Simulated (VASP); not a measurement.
Given:

```
MoTe2
1.0
    1.82403    -3.15931     0.00000
    1.82403     3.15931     0.00000
    0.00000     0.00000    19.34355
Te Mo
4 2
Direct
  0.33333   0.66667   0.84539
  0.66667   0.33333   0.34539
  0.66667   0.33333   0.15461
  0.33333   0.66667   0.65461
  0.33333   0.66667   0.25000
  0.66667   0.33333   0.75000
```

All values below come from revPBE GGA, VASP's PBE PAW potentials (set 64) (plane waves; VASP 6.6.1). Run with 520 eV cut-off, 7×7×2 Γ-centred mesh, Gaussian smearing of 0.050 eV, potentials Te Mo_sv.

This is the layered 2H crystal with two layers per cell, held at an expanded volume. No dispersion correction is used, so the attraction between the layers is missing and they stand much too far apart.

Q: The ions and cell shape at fixed volume are relaxed. What does this cell relax into?

A: 
```
MoTe2
1.0
    1.78953    -3.09955     0.00000
    1.78953     3.09955     0.00000
    0.00000     0.00000    20.09654
Te Mo
4 2
Direct
  0.33333   0.66667   0.84001
  0.66667   0.33333   0.34001
  0.66667   0.33333   0.15999
  0.33333   0.66667   0.65999
  0.33333   0.66667   0.25000
  0.66667   0.33333   0.75000
```

Q: How much energy does the relaxation gain?

A: The energy (σ→0) changes by -23.1 meV/atom, in 8 ionic steps.

| step | E(σ→0) (eV) | max force (eV/Å) | pressure (GPa) | volume (Å³) |
|---|---|---|---|---|
| 1 | -33.8906 | 0.720 | -3.31 | 222.94 |
| 2 | -33.9561 | 0.242 | -2.06 | 222.94 |
| 3 | -33.9596 | 0.097 | -1.69 | 222.94 |
| 4 | -33.9923 | 0.056 | -1.19 | 222.94 |
| 5 | -34.0281 | 0.073 | 0.22 | 222.94 |
| 6 | -34.0281 | 0.069 | 0.17 | 222.94 |
| 7 | -34.0283 | 0.056 | -0.13 | 222.94 |
| 8 | -34.0289 | 0.001 | 0.01 | 222.94 |

The wide gaps between the layers come from the missing dispersion and the fixed volume, and aren't those of real 2H-MoTe2.
